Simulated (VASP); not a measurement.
These are r2SCAN meta-GGA, VASP's PBE PAW potentials (set 64) (plane waves; VASP) values and carry that method's errors.

The input files of a VASP run:

INCAR:
```
# general
SYSTEM  = HfO2
PREC    = Accurate
ENCUT   = 520
LREAL   = .False.
LASPH   = .True.

# electronic loop
EDIFF   = 1E-7
NELM    = 100
ALGO    = Normal
LMAXMIX = 6
LMIXTAU = .True.

# smearing
ISMEAR  = -5

# functional
METAGGA = R2SCAN

# ions
ISIF    = 2

# output
LWAVE   = .False.
LCHARG  = .False.
LORBIT  = 11
NEDOS   = 601

# other
LEFG    = .True.
```

### KPOINTS_OPT
```
k-points along high-symmetry lines
20
Line-mode
Reciprocal
  0.000000   0.000000   0.000000 ! GAMMA
  0.500000   0.000000   0.000000 ! M

  0.500000   0.000000   0.000000 ! M
  0.333333   0.333333   0.000000 ! K

  0.333333   0.333333   0.000000 ! K
  0.000000   0.000000   0.000000 ! GAMMA
```

File POSCAR:
```
HfO2
1
    3.2195559293    -0.0000000000    -0.0000000000
   -1.6097779647     2.7882174357     0.0000000000
    0.0000000000     0.0000000000    15.8678829460
Hf O
1 2
Direct
  0.0000000000   1.0000000000   0.5000000000
  0.3333330000   0.6666670000   0.5601086820
  0.6666670000   0.3333330000   0.4398913180
```

File KPOINTS:
```
K-points
0
gamma
9 9 1
0 0 0
```

POTCAR, in this order: Hf_pv O (PBE.64 set). Program: vasp_std.

What VASP printed:

**OUTCAR**
```
 ion  position               nearest neighbor table
   1  0.000  0.000  0.500-   2 2.09   3 2.09   3 2.09   2 2.09   3 2.09   2 2.09
   2  0.333  0.667  0.560-   1 2.09   1 2.09   1 2.09
   3  0.667  0.333  0.440-   1 2.09   1 2.09   1 2.09
  LATTYP: Found a hexagonal cell.
 ALAT       =     3.2195559293
 C/A-ratio  =     4.9285936615
 Subroutine PRICEL returns:
 Original cell was already a primitive cell.
 Subroutine GETGRP returns: Found 12 space group operations
The static configuration has the point symmetry D_3d.
The dynamic configuration has the point symmetry D_3d.
 Subroutine INISYM returns: Found 12 space group operations
 Subroutine IBZKPT returns following result:
 Found     12 irreducible k-points:

 Following reciprocal coordinates:
            Coordinates               Weight
  0.000000  0.000000  0.000000      1.000000
  0.111111  0.000000  0.000000      6.000000
  0.222222  0.000000  0.000000      6.000000
  0.333333  0.000000  0.000000      6.000000
  0.444444  0.000000  0.000000      6.000000
  0.111111  0.111111  0.000000      6.000000
  0.222222  0.111111  0.000000     12.000000
  0.333333  0.111111  0.000000     12.000000
  0.444444  0.111111  0.000000      6.000000
  0.222222  0.222222  0.000000      6.000000
  0.333333  0.222222  0.000000     12.000000
  0.333333  0.333333  0.000000      2.000000
   k-points           NKPTS =     12   k-points in BZ     NKDIM =     12   number of bands    NBANDS=     15
   number of dos      NEDOS =    601   number of ions     NIONS =      3
   total plane-waves  NPLWV =  69120
   dimension x,y,z NGX =    24 NGY =   24 NGZ =  120
   dimension x,y,z NGXF=    48 NGYF=   48 NGZF=  240
   ions per type =               1   2
   PREC   = accura    normal or accurate (medium, high low for compatibility)
   ISTART =      0    job   : 0-new  1-cont  2-samecut
   ICHARG =      2    charge: 1-file 2-atom 10-const
   ISPIN  =      1    spin polarized calculation?
...
```

**OSZICAR**
```
       N       E                     dE             d eps       ncg     rms          rms(c)
DAV:   1     0.934870058321E+02    0.93487E+02   -0.11464E+04   440   0.119E+03
DAV:   2    -0.670002785407E+02   -0.16049E+03   -0.15892E+03   479   0.274E+02
DAV:   3    -0.797845242520E+02   -0.12784E+02   -0.12753E+02   430   0.821E+01
DAV:   4    -0.799689169080E+02   -0.18439E+00   -0.18416E+00   500   0.106E+01
DAV:   5    -0.799716977185E+02   -0.27808E-02   -0.27806E-02   465   0.124E+00    0.633E+01
DAV:   6    -0.723753209252E+02    0.75964E+01   -0.23963E+01   444   0.333E+01    0.511E+01
DAV:   7    -0.687843035761E+02    0.35910E+01   -0.33504E+00   493   0.153E+01    0.640E+00
DAV:   8    -0.708935535466E+02   -0.21092E+01   -0.29326E+00   430   0.130E+01    0.588E+00
DAV:   9    -0.671994978252E+02    0.36941E+01   -0.20414E+00   444   0.107E+01    0.621E+00
DAV:  10    -0.685679081685E+02   -0.13684E+01   -0.12960E+00   360   0.972E+00    0.247E+00
DAV:  11    -0.682698827283E+02    0.29803E+00   -0.53696E-02   458   0.282E+00    0.163E+00
DAV:  12    -0.682032362962E+02    0.66646E-01   -0.20395E-02   472   0.157E+00    0.606E-01
DAV:  13    -0.680216524518E+02    0.18158E+00   -0.66085E-02   423   0.303E+00    0.436E-01
DAV:  14    -0.680213632570E+02    0.28919E-03   -0.56381E-04   528   0.239E-01    0.422E-01
DAV:  15    -0.679768895174E+02    0.44474E-01   -0.39547E-03   388   0.734E-01    0.720E-01
DAV:  16    -0.679777845424E+02   -0.89503E-03   -0.60790E-05   528   0.876E-02    0.714E-01
DAV:  17    -0.679458636476E+02    0.31921E-01   -0.27840E-03   395   0.653E-01    0.604E-01
DAV:  18    -0.678955318339E+02    0.50332E-01   -0.38823E-02   472   0.189E+00    0.451E-01
DAV:  19    -0.678982877691E+02   -0.27559E-02   -0.98005E-04   493   0.318E-01    0.426E-01
DAV:  20    -0.678939587667E+02    0.43290E-02   -0.13148E-03   360   0.378E-01    0.397E-01
DAV:  21    -0.678800488967E+02    0.13910E-01   -0.30346E-03   395   0.516E-01    0.317E-01
DAV:  22    -0.678877905422E+02   -0.77416E-02   -0.53277E-03   437   0.556E-01    0.282E-01
DAV:  23    -0.678865841903E+02    0.12064E-02   -0.18693E-03   465   0.361E-01    0.414E-01
DAV:  24    -0.678912749372E+02   -0.46907E-02   -0.61023E-04   388   0.243E-01    0.454E-01
DAV:  25    -0.678866099086E+02    0.46650E-02   -0.11035E-03   458   0.297E-01    0.399E-01
DAV:  26    -0.678873287319E+02   -0.71882E-03   -0.26348E-04   451   0.178E-01    0.414E-01
DAV:  27    -0.678960220570E+02   -0.86933E-02   -0.16788E-03   423   0.406E-01    0.236E-01
DAV:  28    -0.678964833856E+02   -0.46133E-03   -0.82911E-05   514   0.907E-02    0.268E-01
DAV:  29    -0.678975954525E+02   -0.11121E-02   -0.40684E-04   458   0.182E-01    0.266E-01
DAV:  30    -0.678972593246E+02    0.33613E-03   -0.34427E-04   500   0.201E-01    0.265E-01
DAV:  31    -0.678969950472E+02    0.26428E-03   -0.15448E-04   374   0.153E-01    0.221E-01
DAV:  32    -0.678976525966E+02   -0.65755E-03   -0.13446E-04   388   0.117E-01    0.208E-01
DAV:  33    -0.678976585707E+02   -0.59741E-05   -0.16186E-05   360   0.484E-02    0.206E-01
DAV:  34    -0.678973331736E+02    0.32540E-03   -0.28547E-04   360   0.189E-01    0.211E-01
DAV:  35    -0.678974430331E+02   -0.10986E-03   -0.19211E-04   367   0.177E-01    0.222E-01
DAV:  36    -0.678970572941E+02    0.38574E-03   -0.45035E-05   430   0.859E-02    0.216E-01
DAV:  37    -0.678973133568E+02   -0.25606E-03   -0.26281E-05   360   0.655E-02    0.213E-01
DAV:  38    -0.678969785847E+02    0.33477E-03   -0.13179E-04   360   0.145E-01    0.205E-01
DAV:  39    -0.678970195461E+02   -0.40961E-04   -0.71309E-05   360   0.115E-01    0.201E-01
DAV:  40    -0.678969298428E+02    0.89703E-04   -0.91093E-05   360   0.126E-01    0.191E-01
DAV:  41    -0.678969901473E+02   -0.60305E-04   -0.72180E-05   360   0.115E-01    0.188E-01
DAV:  42    -0.678972542811E+02   -0.26413E-03   -0.40324E-04   360   0.244E-01    0.189E-01
DAV:  43    -0.678977051862E+02   -0.45091E-03   -0.25718E-04   388   0.162E-01    0.180E-01
DAV:  44    -0.678975760585E+02    0.12913E-03   -0.64004E-05   514   0.698E-02    0.145E-01
DAV:  45    -0.678974309637E+02    0.14509E-03   -0.30744E-05   514   0.518E-02    0.934E-02
DAV:  46    -0.678972644531E+02    0.16651E-03   -0.29338E-05   458   0.437E-02    0.658E-02
DAV:  47    -0.678972715207E+02   -0.70677E-05   -0.11611E-05   444   0.316E-02    0.386E-02
DAV:  48    -0.678973429724E+02   -0.71452E-04   -0.60727E-06   402   0.264E-02    0.202E-02
DAV:  49    -0.678974832880E+02   -0.14032E-03   -0.11107E-05   465   0.322E-02    0.124E-02
DAV:  50    -0.678975444007E+02   -0.61113E-04   -0.35411E-06   521   0.190E-02    0.738E-03
DAV:  51    -0.678976589648E+02   -0.11456E-03   -0.22452E-05   423   0.443E-02    0.481E-03
DAV:  52    -0.678976735014E+02   -0.14537E-04   -0.14628E-06   521   0.139E-02    0.113E-03
DAV:  53    -0.678976851828E+02   -0.11681E-04   -0.13340E-06   423   0.117E-02    0.122E-03
DAV:  54    -0.678976889576E+02   -0.37749E-05   -0.40093E-07   506   0.805E-03    0.373E-04
DAV:  55    -0.678976894210E+02   -0.46335E-06   -0.27858E-07   304   0.670E-03    0.191E-04
DAV:  56    -0.678976894997E+02   -0.78658E-07   -0.72074E-08   264   0.364E-03
   1 F= -.67897689E+02 E0= -.67897689E+02  d E =0.000000E+00
       N       E                     dE             ncg
       N       E                     dE             ncg
       N       E                     dE             ncg
       N       E                     dE             ncg
       N       E                     dE             ncg
```

OUTCAR:
```
------------------------ aborting loop because EDIFF is reached ----------------------------------------
  FORCE on cell =-STRESS in cart. coord.  units (eV):
  Direction    XX          YY          ZZ          XY          YZ          ZX
  --------------------------------------------------------------------------------------
  Total       -0.0454800     -0.0454800     -0.0460535      0.0000000      0.0000000      0.0000000
  in kB       -0.5115514     -0.5115515     -0.5180024      0.0000000      0.0000000      0.0000000
  external PRESSURE =      -0.5137018 kB  Pullay stress =       0.0000000 kB
  volume of cell :      142.44
      direct lattice vectors                 reciprocal lattice vectors
     3.219555929  0.000000000  0.000000000     0.310601841  0.179326043  0.000000000
    -1.609777965  2.788217436  0.000000000     0.000000000  0.358652086  0.000000000
     0.000000000  0.000000000 15.867882946     0.000000000  0.000000000  0.063020379
 POSITION                                       TOTAL-FORCE (eV/Angst)
 -----------------------------------------------------------------------------------
      0.00000      0.00000      7.93394        -0.000000      0.000000      0.000000
     -0.00000      1.85881      8.88774        -0.000000      0.000000      0.000335
      1.60978      0.92940      6.98014         0.000000      0.000000     -0.000335
 -----------------------------------------------------------------------------------
    total drift:                                0.000000     -0.000000      0.000000
  FREE ENERGIE OF THE ION-ELECTRON SYSTEM (eV)
  ---------------------------------------------------
  free  energy   TOTEN  =       -67.8976894997 eV

  energy  without entropy=      -67.8976894997  energy(sigma->0) =      -67.89768950

 total charge

# of ion       s       p       d       tot
------------------------------------------
    1        0.325   6.693   1.478   8.496
    2        1.569   3.546   0.000   5.115
    3        1.569   3.546   0.000   5.115
--------------------------------------------------
tot          3.463  13.784   1.478  18.725

 Electric field gradients after diagonalization (V/A^2)
 (convention: |V_zz| > |V_xx| > |V_yy|)
----------------------------------------------------------------------
 ion       V_xx      V_yy      V_zz     asymmetry (V_yy - V_xx)/ V_zz
----------------------------------------------------------------------
   1    -148.350  -148.346   296.696       0.000
   2       1.823     1.816    -3.640       0.002
   3       1.823     1.816    -3.640       0.002
```
(Selected blocks of OUTCAR.)

The cell holds a wide vacuum, so values per volume refer to the whole cell.

The cell is a sheet with vacuum, built from a generated structure.
